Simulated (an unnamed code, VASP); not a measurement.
# Pt (321) in two plane-wave programs, part 2 of 2

Aim: how closely do two programs agree when they are given the same cell, functional and k mesh? The cell is taken from a series of runs on this material, whose earlier steps may have relaxed, scaled, displaced or heated it; both programs get it as it stands.

VASP 6.6.1 and the unnamed code.

So far: Set-up; the unnamed code: single point, PBE; VASP: single point, PBE.

### 3. VASP: single point, PBE (continued)

Level of this step: PBE; plane waves and PAW (Pt) (VASP).

Numbers of over 12 decimals in the logs are rounded to 6 here.

Parts of OUTCAR (step 3):

```text
ion  position               nearest neighbor table
   1  0.857  0.571  0.285-   3 2.77   2 2.77   2 2.77   4 2.77   5 2.77   6 2.77
   2  0.286  0.357  0.304-   3 2.77   4 2.77   3 2.77   1 2.77   1 2.77   5 2.77   6 2.77   7 2.77

  LATTYP: Found a simple monoclinic cell.
 ALAT       =     4.8009998959
 B/A-ratio  =     5.8421448435
 C/A-ratio  =     1.2909944487
 COS(beta)  =    -0.2581988897

 Subroutine GETGRP returns: Found  2 space group operations
 (whereof  1 operations were pure point group operations)

The static configuration has the point symmetry C_1 .
 The point group associated with its full space group is S_2 .

 Found     26 irreducible k-points:

   k-points           NKPTS =     26   k-points in BZ     NKDIM =     26   number of bands    NBANDS=    148

   dimension x,y,z NGX =    32 NGY =   40 NGZ =  192
   dimension x,y,z NGXF=    64 NGYF=   80 NGZF=  384

   ENCUT  =  400.0 eV  29.40 Ry    5.42 a.u.   7.83 10.11 45.74*2*pi/ulx,y,z

   NELECT =     240.0000    total number of electrons

 k-points in reciprocal lattice and weights: Automatic mesh
   0.00000000  0.00000000  0.00000000       0.021
   0.12500000  0.00000000  0.00000000       0.042
   0.25000000  0.00000000  0.00000000       0.042
   0.37500000 -0.00000000  0.00000000       0.042
   0.50000000  0.00000000  0.00000000       0.021
   0.00000000  0.16666667  0.00000000       0.042
   0.12500000  0.16666667  0.00000000       0.042
   0.25000000  0.16666667  0.00000000       0.042
   0.37500000  0.16666667  0.00000000       0.042
[...]
0.37500000  0.50000000  0.00000000       0.042
   0.50000000  0.50000000  0.00000000       0.021

 dipolmoment           0.000000      0.000000      0.000001 electrons x Angstroem

 average (electrostatic) potential at core
       1 -71.0342       2 -71.4365       3 -71.6223       4 -71.8027       5 -72.0000
       6 -72.1122       7 -72.1003       8 -72.0971       9 -72.1049      10 -72.0628
      11 -72.1302      12 -72.1200      13 -72.1200      14 -72.1302      15 -72.0628
      16 -72.1049      17 -72.0971      18 -72.1003      19 -72.1122      20 -72.0000
      21 -71.8027      22 -71.6223      23 -71.4365      24 -71.0342

 E-fermi :   2.0613

 k-point     1 :       0.0000    0.0000    0.0000
  band No.  band energies     occupation
    ...
    116       1.8286      2.00483
    117       1.8357      2.00640
    118       1.8931      2.03864
    119       1.9226      2.06445
    120       1.9823      1.97512
    121       2.1305      0.08644
    122       2.1780     -0.06978
    123       2.2156     -0.05148
    124       2.3887     -0.00004
    125       2.5225     -0.00000
    ...

 k-point     2 :       0.1250    0.0000    0.0000
  band No.  band energies     occupation
    ...
    117       1.9765      2.00303
    118       1.9872      1.94717
    119       1.9973      1.87468
    120       2.0325      1.46586
    121       2.0830      0.64303
    122       2.1021      0.36987
    123       2.2834     -0.00736
    124       2.3067     -0.00285
    125       2.3657     -0.00015
    126       2.4698     -0.00000
    ...

 k-point     3 :       0.2500    0.0000    0.0000
  band No.  band energies     occupation
    ...
    115       1.8161      2.00286
    116       1.8378      2.00696
    117       1.9049      2.04942
    118       1.9608      2.05145
    119       2.0641      0.95361
    120       2.1085      0.29194
    121       2.1409      0.02228
    122       2.1667     -0.05962
    123       2.2019     -0.06315
    124       2.2439     -0.02696
    ...

  Total        0.9983666      2.4756206     12.1722041     -1.0598781      1.7617598     -0.1422405
  in kB        1.9837660      4.9190869     24.1863112     -2.1059901      3.5006372     -0.2826334
  external PRESSURE =      10.3630547 kB  Pullay stress =       0.0000000 kB

  energy-cutoff  :      400.00
  volume of cell :      806.33
      direct lattice vectors                 reciprocal lattice vectors
     4.800999896  0.000000000  0.000000000     0.208289944  0.055667829  0.000000000
    -1.600333299  5.987898908  0.000000000     0.000000000  0.167003487  0.000000000
     0.000000000  0.000000000 28.048136785     0.000000000  0.000000000  0.035652992

 POSITION                                       TOTAL-FORCE (eV/Angst)
 -----------------------------------------------------------------------------------
      3.20067      3.42166      8.00000         0.125931     -0.462910      0.977533
      0.80017      2.13854      8.52383        -0.065330      0.027552     -0.160001
      3.20067      0.85541      9.04766         0.008421      0.019755     -0.644685
     -0.80017      5.56019      9.57150         0.071085     -0.149050     -1.121298
      1.60033      4.27707     10.09533        -0.131300      0.387811     -0.977851
     -0.80017      2.99395     10.61916         0.013565      0.295653     -0.029436
      1.60033      1.71083     11.14299        -0.076539     -0.016356      0.082653
      4.00083      0.42771     11.66682        -0.040715     -0.008416      0.182400
      0.00000      5.13248     12.19066         0.076451     -0.064986      0.087698
      2.40050      3.84936     12.71449         0.018803     -0.034032      0.112823
     -0.00000      2.56624     13.23832        -0.069372      0.022984     -0.113486
      2.40050      1.28312     13.76215        -0.052013      0.021748     -0.020102
      0.00000      0.00000     14.28598         0.052013     -0.021748      0.020102
      0.80017      4.70478     14.80982         0.069372     -0.022984      0.113486
      3.20067      3.42166     15.33365        -0.018803      0.034032     -0.112823
      0.80017      2.13854     15.85748        -0.076451      0.064986     -0.087698
      3.20067      0.85541     16.38131         0.040715      0.008416     -0.182400
     -0.80017      5.56019     16.90514         0.076539      0.016356     -0.082653
      1.60033      4.27707     17.42898        -0.013565     -0.295653      0.029436
     -0.80017      2.99395     17.95281         0.131300     -0.387811      0.977851
      1.60033      1.71083     18.47664        -0.071085      0.149050      1.121298
      4.00083      0.42771     19.00047        -0.008421     -0.019755      0.644685
      0.00000      5.13248     19.52430         0.065330     -0.027552      0.160001
      2.40050      3.84936     20.04814        -0.125931      0.462910     -0.977533
 -----------------------------------------------------------------------------------
    total drift:                                0.000011     -0.000028      0.000162

  FREE ENERGIE OF THE ION-ELECTRON SYSTEM (eV)
  ---------------------------------------------------
  free  energy   TOTEN  =      -139.3150186637 eV

  energy  without entropy=     -139.3036542855  energy(sigma->0) =     -139.31123054

 vacuum level on the upper side and lower side of the slab         7.387         7.387

 total charge
# of ion       s       p       d       tot
------------------------------------------
    1        0.601   0.287   8.097   8.985
    2        0.626   0.419   8.023   9.067
    3        0.629   0.471   8.017   9.118
    4        0.639   0.527   8.007   9.173
    5        0.636   0.573   8.010   9.219
    6        0.632   0.606   8.029   9.268
    7        0.636   0.606   8.041   9.283
    8        0.636   0.608   8.044   9.288
    9        0.639   0.611   8.046   9.295
   10        0.638   0.610   8.054   9.302
   11        0.640   0.615   8.042   9.297
   12        0.639   0.615   8.044   9.299
   13        0.639   0.615   8.044   9.299
   14        0.640   0.615   8.042   9.297
   15        0.638   0.610   8.054   9.302
   16        0.639   0.611   8.046   9.295
   17        0.636   0.608   8.044   9.288
   18        0.636   0.606   8.041   9.283
   19        0.632   0.606   8.029   9.268
   20        0.636   0.573   8.010   9.219
   21        0.639   0.527   8.007   9.173
   22        0.629   0.471   8.017   9.118
   23        0.626   0.419   8.023   9.067
   24        0.601   0.287   8.097   8.985
--------------------------------------------------
tot         15.183  13.093 192.912 221.188

[... 3 further parts left out ...]
```

### 4. Side by side

Known differences besides the potentials themselves: the data sets hold 432 valence electrons in the unnamed code (on its default PAW (the set named soft_2) files) and 240 in VASP; the cutoff is 600 eV in the unnamed code and 400 eV in VASP. Total energies have different zeros and are not compared.

Both answers:

```csv
quantity,unnamed code,VASP,difference
"work function, lower of the two faces (eV)",5.32,5.33,0.00
"work function, higher of the two faces (eV)",5.32,5.33,0.00
```

Where the cell holds vacuum, a pressure given here is an average over it and none of the material.

### 5. Results

```
difference in work function, lower of the two faces (single point, PBE) : -0.0022 eV
```

In words: The difference in work function, lower of the two faces is -0.0022 eV (single point, PBE). The data sets hold unlike numbers of valence electrons (432 in the unnamed code and 240 in VASP), so part of the differences may come from the potentials. How closely two codes agree says nothing of how well the functional describes the real material.

Wall times of the underlying runs (SCF, PBE, Pt, 24 atoms, k-mesh 8×6×1), on shared hosts:

| program | cutoff | hardware | wall time |
| --- | --- | --- | --- |
| VASP | 400 eV | 4 MPI ranks of Intel Xeon Platinum 8259CL at 2.50GHz (Skylake/Cascade Lake) | not given |
| unnamed code | 600 eV | 8 threads of AMD EPYC 7B13 (Zen 3) | 3.8 min |

[Lines on the potential files, build, host, timing and source positions are cut from VASP's logs without a mark.]

[Logs are printed without paths, hosts, clocks, repeated set-up lines and the standing remarks that a program may print on its own settings, such as how far it seeks lower states.]

[Hosts, paths, dates, database ids (printed as entryN), source tags and the programs' standing remarks are cut or masked in the printed files.]

[VASP runs that did not converge can be left out without a line of their own.]
